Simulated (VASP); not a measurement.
These are PBE GGA with spin-orbit coupling, VASP's PBE PAW potentials (set 64) (plane waves; VASP 6.6.1) values and carry that method's errors.

The input files of a VASP run:

File POSCAR:
```
ZrS2
37.460
  0.0977042178   0.0000000000   0.0000000000
 -0.0488521089   0.0846143353   0.0000000000
  0.0000000000   0.0000000000   0.5000000000
Zr S
2 4
direct
  0.0000000000   0.0000000000   0.3446340000
  0.0000000000   0.0000000000   0.6553660000
  0.3333330000   0.6666670000   0.4223170000
  0.6666670000   0.3333330000   0.2669510000
  0.3333330000   0.6666670000   0.7330490000
  0.6666670000   0.3333330000   0.5776830000
```

File KPOINTS:
```
K-points
0
G
 5 5 1
```

**INCAR**
```
SYSTEM  =  ZrS2
PREC  =  Accurate; ENCUT  =  300; LREAL  =  .FALSE.
LASPH  =  .TRUE.
EDIFF  =  1E-6; NELM  =  100; ALGO  =  Normal
LMAXMIX  =  4
ISMEAR  =  0; SIGMA  =  0.1
GGA  =  PE; GGA_COMPAT  =  .FALSE.
MAGMOM  =  18*0.0; LSORBIT  =  .TRUE.; LNONCOLLINEAR  =  .TRUE.
ISIF  =  2
LWAVE  =  .FALSE.; LCHARG  =  .FALSE.; LORBIT  =  11
```

POTCAR, in this order: Zr_sv S (PBE.64 set). Program: vasp_ncl.

The run wrote:

OSZICAR:
```
       N       E                     dE             d eps       ncg     rms          rms(c)
DAV:   1     0.322891609077E+03    0.32289E+03   -0.17891E+04   664   0.991E+02
DAV:   2    -0.979135758655E+01   -0.33268E+03   -0.32412E+03   688   0.302E+02
DAV:   3    -0.437151878399E+02   -0.33924E+02   -0.33493E+02   776   0.826E+01
DAV:   4    -0.469775401187E+02   -0.32624E+01   -0.32577E+01   960   0.235E+01
DAV:   5    -0.471996822453E+02   -0.22214E+00   -0.22211E+00   832   0.437E+00    0.234E+01
DAV:   6    -0.429704674868E+02    0.42292E+01   -0.15915E+01   608   0.187E+01    0.119E+01
DAV:   7    -0.428848700696E+02    0.85597E-01   -0.20127E+00   816   0.625E+00    0.427E+00
DAV:   8    -0.428962411688E+02   -0.11371E-01   -0.18559E-01   728   0.226E+00    0.146E+00
DAV:   9    -0.428963780904E+02   -0.13692E-03   -0.12610E-02   712   0.694E-01    0.684E-01
DAV:  10    -0.428955777925E+02    0.80030E-03   -0.24456E-03   784   0.279E-01    0.291E-01
DAV:  11    -0.428952907061E+02    0.28709E-03   -0.39876E-04   720   0.925E-02    0.943E-02
DAV:  12    -0.428951776085E+02    0.11310E-03   -0.69538E-05   760   0.343E-02    0.541E-02
DAV:  13    -0.428950989550E+02    0.78653E-04   -0.14305E-04   648   0.467E-02    0.268E-02
DAV:  14    -0.428951935030E+02   -0.94548E-04   -0.90294E-05   600   0.305E-02    0.210E-02
DAV:  15    -0.428953703802E+02   -0.17688E-03   -0.13814E-05   648   0.157E-02    0.103E-02
DAV:  16    -0.428955821595E+02   -0.21178E-03   -0.14331E-05   536   0.146E-02    0.711E-03
DAV:  17    -0.428956507190E+02   -0.68559E-04   -0.58077E-06   536   0.785E-03    0.671E-03
DAV:  18    -0.428956698788E+02   -0.19160E-04   -0.53628E-07   384   0.397E-03    0.268E-03
DAV:  19    -0.428956916086E+02   -0.21730E-04   -0.85246E-07   416   0.321E-03    0.132E-03
DAV:  20    -0.428956927539E+02   -0.11453E-05   -0.75877E-08   352   0.135E-03    0.909E-04
DAV:  21    -0.428956947707E+02   -0.20168E-05   -0.75287E-08   376   0.104E-03    0.771E-04
DAV:  22    -0.428956960796E+02   -0.13089E-05   -0.12561E-07   376   0.903E-04    0.555E-04
DAV:  23    -0.428956960931E+02   -0.13536E-07   -0.97290E-09   352   0.412E-04
   1 F= -.42895696E+02 E0= -.42895696E+02  d E =-.889731E-14  mag=     0.0000     0.0000    -0.0000
```

File OUTCAR:
```
------------------------ aborting loop because EDIFF is reached ----------------------------------------
  FORCE on cell =-STRESS in cart. coord.  units (eV):
  Direction    XX          YY          ZZ          XY          YZ          ZX
  --------------------------------------------------------------------------------------
  Total        1.0723509      1.0723509      0.5333576     -0.0000000     -0.0000000     -0.0000000
  in kB        7.9070940      7.9070941      3.9327693     -0.0000000     -0.0000000     -0.0000000
  external PRESSURE =       6.5823191 kB  Pullay stress =       0.0000000 kB
  volume of cell :      217.29
      direct lattice vectors                 reciprocal lattice vectors
     3.660000000  0.000000000  0.000000000     0.273224044  0.157745974  0.000000000
    -1.830000000  3.169653000  0.000000000     0.000000000  0.315491948  0.000000000
     0.000000000  0.000000000 18.730000000     0.000000000  0.000000000  0.053390283
 POSITION                                       TOTAL-FORCE (eV/Angst)
 -----------------------------------------------------------------------------------
      0.00000      0.00000      6.45499        -0.000000     -0.000000     -0.050363
      0.00000      0.00000     12.27501        -0.000000      0.000000      0.050363
     -0.00000      2.11310      7.91000         0.000000     -0.000000     -0.036437
      1.83000      1.05655      4.99999        -0.000000      0.000000     -0.068256
     -0.00000      2.11310     13.73001         0.000000      0.000000      0.068256
      1.83000      1.05655     10.82000        -0.000000      0.000000      0.036437
 -----------------------------------------------------------------------------------
    total drift:                                0.000000      0.000000      0.000000
  FREE ENERGIE OF THE ION-ELECTRON SYSTEM (eV)
  ---------------------------------------------------
  free  energy   TOTEN  =       -42.8956960931 eV

  energy  without entropy=      -42.8956960931  energy(sigma->0) =      -42.89569609

 total charge

# of ion       s       p       d       tot
------------------------------------------
    1        2.168   6.021   1.432   9.621
    2        2.168   6.021   1.432   9.621
    3        1.345   2.420   0.000   3.764
    4        1.343   2.422   0.000   3.765
    5        1.343   2.422   0.000   3.765
    6        1.345   2.420   0.000   3.764
--------------------------------------------------
tot          9.713  21.723   2.865  34.301

 magnetization (x)

# of ion       s       p       d       tot
------------------------------------------
    1        0.000   0.000   0.000   0.000
    2        0.000   0.000  -0.000  -0.000
    3        0.000   0.000   0.000   0.000
    4        0.000   0.000   0.000   0.000
    5        0.000   0.000   0.000   0.000
    6        0.000   0.000   0.000   0.000
--------------------------------------------------
tot          0.000   0.000  -0.000   0.000

 magnetization (y)

# of ion       s       p       d       tot
------------------------------------------
    1       -0.000  -0.000   0.000  -0.000
    2       -0.000  -0.000   0.000  -0.000
    3        0.000   0.000   0.000   0.000
    4        0.000   0.000   0.000   0.000
    5        0.000   0.000   0.000   0.000
    6       -0.000  -0.000   0.000  -0.000
--------------------------------------------------
tot          0.000  -0.000   0.000  -0.000

 magnetization (z)

# of ion       s       p       d       tot
------------------------------------------
    1        0.000   0.000   0.000   0.000
    2        0.000   0.000   0.000   0.000
    3        0.000   0.000   0.000   0.000
    4        0.000   0.000   0.000   0.000
    5        0.000   0.000   0.000   0.000
    6        0.000   0.000   0.000   0.000
--------------------------------------------------
tot          0.000   0.000   0.000   0.000

 Ion:    1  E_soc:     -0.1354277

 Ion:    2  E_soc:     -0.1354277

 Ion:    3  E_soc:     -0.0021277

 Ion:    4  E_soc:     -0.0021272

 Ion:    5  E_soc:     -0.0021272

 Ion:    6  E_soc:     -0.0021277
```
(Selected blocks of OUTCAR.)

File OUTCAR:
```
 val. band max:        0.5113076952   @ k =   0.0000   0.0000   0.0000

 cond. band min:       1.5934147224   @ k =   0.4000  -0.0000   0.0000


 Fermi energy:         1.0238699752

 k-point     1 :       0.0000    0.0000    0.0000
  band No.  band energies     occupation
      1     -48.4268      1.00000
      2     -48.4268      1.00000
      3     -48.4267      1.00000
      4     -48.4267      1.00000
      5     -27.5607      1.00000
      6     -27.5607      1.00000
      7     -27.5604      1.00000
      8     -27.5604      1.00000
      9     -25.8929      1.00000
     10     -25.8929      1.00000
     11     -25.8925      1.00000
     12     -25.8925      1.00000
     13     -25.7794      1.00000
     14     -25.7794      1.00000
     15     -25.7793      1.00000
     16     -25.7793      1.00000
     17     -12.0642      1.00000
     18     -12.0642      1.00000
     19     -11.8998      1.00000
     20     -11.8998      1.00000
     21     -10.9387      1.00000
     22     -10.9387      1.00000
     23     -10.7164      1.00000
     24     -10.7164      1.00000
     25      -3.6390      1.00000
     26      -3.6390      1.00000
     27      -3.0398      1.00000
     28      -3.0398      1.00000
     29      -2.1992      1.00000
     30      -2.1992      1.00000
     31      -2.1844      1.00000
     32      -2.1844      1.00000
     33      -2.1747      1.00000
     34      -2.1747      1.00000
     35      -2.1604      1.00000
     36      -2.1604      1.00000
     37      -0.8090      1.00000
     38      -0.8090      1.00000
     39       0.1260      1.00000
     40       0.1260      1.00000
     41       0.3457      1.00000
     42       0.3457      1.00000
     43       0.4280      1.00000
     44       0.4280      1.00000
     45       0.4340      1.00000
     46       0.4340      1.00000
     47       0.5113      1.00000
     48       0.5113      1.00000
     49       2.1039      0.00000
     50       2.1039      0.00000
     51       2.1069      0.00000
...
```

At this cut-off the stress carries a Pulay error, which pulls relaxed volumes low. The cell holds a wide vacuum, so values per volume refer to the whole cell.

The cell is a sheet with vacuum, built from a generated structure.
